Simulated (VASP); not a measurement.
Computed with PBE GGA, VASP's PBE PAW potentials (set 64) (plane waves; VASP 6.6.1).

A VASP calculation is set up with these files.

POSCAR:
```
MgSe
1
    0.0000000000     2.6881048851     2.6881048851
    2.6881048851     0.0000000000     2.6881048851
    2.6881048851     2.6881048851     0.0000000000
Mg Se
1 1
Direct
  0.0000000000   0.0000000000   0.0000000000
  0.5000000000   0.5000000000   0.5000000000
```

INCAR:
```
SYSTEM = MgSe
PREC = Accurate
ENCUT = 500
EDIFF = 1E-6
NELM = 100
ALGO = Normal
LREAL = .FALSE.
LASPH = .TRUE.
ISMEAR = 0
SIGMA = 0.05
GGA = PE
LMAXMIX = 4
LWAVE = .FALSE.
LCHARG = .FALSE.
IBRION = 2
ISIF = 3
NSW = 40
EDIFFG = -0.02
PSTRESS = 50
```

**KPOINTS**
```
Automatic mesh
0
Gamma
9 9 9
0 0 0
```

POTCAR, in this order: Mg Se (PBE.64 set). Program: vasp_std.

Output

**OUTCAR**
```
 ion  position               nearest neighbor table
   1  0.000  0.000  0.000-   2 2.69   2 2.69   2 2.69   2 2.69   2 2.69   2 2.69
   2  0.500  0.500  0.500-   1 2.69   1 2.69   1 2.69   1 2.69   1 2.69   1 2.69
  LATTYP: Found a face centered cubic cell.
 ALAT       =     5.3762097702
 Subroutine PRICEL returns:
 Original cell was already a primitive cell.
 Subroutine GETGRP returns: Found 48 space group operations
The static configuration has the point symmetry O_h .
The dynamic configuration has the point symmetry O_h .
 Subroutine INISYM returns: Found 48 space group operations
 Subroutine IBZKPT returns following result:
 Found     35 irreducible k-points:

 Following reciprocal coordinates:
            Coordinates               Weight
  0.000000  0.000000  0.000000      1.000000
  0.111111  0.000000  0.000000      8.000000
  0.222222  0.000000  0.000000      8.000000
  0.333333  0.000000  0.000000      8.000000
  0.444444  0.000000  0.000000      8.000000
  0.111111  0.111111  0.000000      6.000000
  0.222222  0.111111  0.000000     24.000000
  0.333333  0.111111  0.000000     24.000000
  0.444444  0.111111  0.000000     24.000000
...
```

**OSZICAR**
```
       N       E                     dE             d eps       ncg     rms          rms(c)
DAV:   1     0.233341643984E+02    0.23334E+02   -0.35722E+03   584   0.780E+02
DAV:   2    -0.684450543551E+01   -0.30179E+02   -0.29285E+02   728   0.986E+01
DAV:   3    -0.773031671179E+01   -0.88581E+00   -0.88581E+00   704   0.238E+01
DAV:   4    -0.773299351880E+01   -0.26768E-02   -0.26768E-02   864   0.151E+00
DAV:   5    -0.773299498899E+01   -0.14702E-05   -0.14702E-05   728   0.298E-02    0.306E+00
DAV:   6    -0.749032600798E+01    0.24267E+00   -0.49415E-01   592   0.337E+00    0.198E+00
DAV:   7    -0.744897685975E+01    0.41349E-01   -0.22348E-01   712   0.242E+00    0.961E-01
DAV:   8    -0.744882783437E+01    0.14903E-03   -0.82294E-03   632   0.675E-01    0.204E-01
DAV:   9    -0.744880403334E+01    0.23801E-04   -0.10341E-04   760   0.820E-02    0.116E-01
DAV:  10    -0.744882388330E+01   -0.19850E-04   -0.12622E-04   728   0.657E-02    0.282E-02
DAV:  11    -0.744881891961E+01    0.49637E-05   -0.20758E-05   664   0.227E-02    0.977E-03
DAV:  12    -0.744881906861E+01   -0.14900E-06   -0.19506E-06   520   0.833E-03
   1 F= -.62364690E+01 E0= -.62364690E+01  d E =-.623647E+01
```

**OUTCAR**
```
------------------------ aborting loop because EDIFF is reached ----------------------------------------
  FORCE on cell =-STRESS in cart. coord.  units (eV):
  Direction    XX          YY          ZZ          XY          YZ          ZX
  --------------------------------------------------------------------------------------
  Total        1.2154931      1.2154931      1.2154931      0.0000000      0.0000000      0.0000000
  in kB       50.1296236     50.1296236     50.1296236      0.0000000      0.0000000      0.0000000
  external PRESSURE =       0.1296236 kB  Pullay stress =      50.0000000 kB
  volume of cell :       38.85
      direct lattice vectors                 reciprocal lattice vectors
     0.000000000  2.688104885  2.688104885    -0.186004647  0.186004647  0.186004647
     2.688104885  0.000000000  2.688104885     0.186004647 -0.186004647  0.186004647
     2.688104885  2.688104885  0.000000000     0.186004647  0.186004647 -0.186004647
 POSITION                                       TOTAL-FORCE (eV/Angst)
 -----------------------------------------------------------------------------------
      0.00000      0.00000      0.00000        -0.000000     -0.000000     -0.000000
      2.68810      2.68810      2.68810         0.000000      0.000000      0.000000
 -----------------------------------------------------------------------------------
    total drift:                                0.000000      0.000000      0.000000
  FREE ENERGIE OF THE ION-ELECTRON SYSTEM (eV)
  ---------------------------------------------------
  free  energy   TOTEN  =        -7.4488190686 eV

  energy  without entropy=       -7.4488190686  energy(sigma->0) =       -7.44881907
  enthalpy is  TOTEN    =        -6.2364689817 eV   P V=        1.2123500870

 reached required accuracy - stopping structural energy minimisation
```
(Selected blocks of OUTCAR.)

The compound is MgSe in the rock salt structure. It was relaxed first under an external pressure of 5 GPa.
